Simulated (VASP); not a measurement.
All values below come from r2SCAN meta-GGA, VASP's PBE PAW potentials (set 64) (plane waves; VASP).

Gaps are without spin-orbit coupling. The cell was kept as given, not relaxed, so the volume is an input and not a result of the functional.

```
Quantity                                              Result
---------------------------------------------  -------------
volume per atom                                9.14 Å^3/atom
band gap (over mesh and band path)                   4.78 eV
smallest direct gap (over mesh and band path)        5.41 eV
```

Question: Which crystal gives these values?
(A) BN, R3m (160)
(B) RbAu, Pm-3m (221)
(C) CuI, Pc (7)
(D) Al2O3, R-3 (148)

Answer: A, BN, R3m (160)
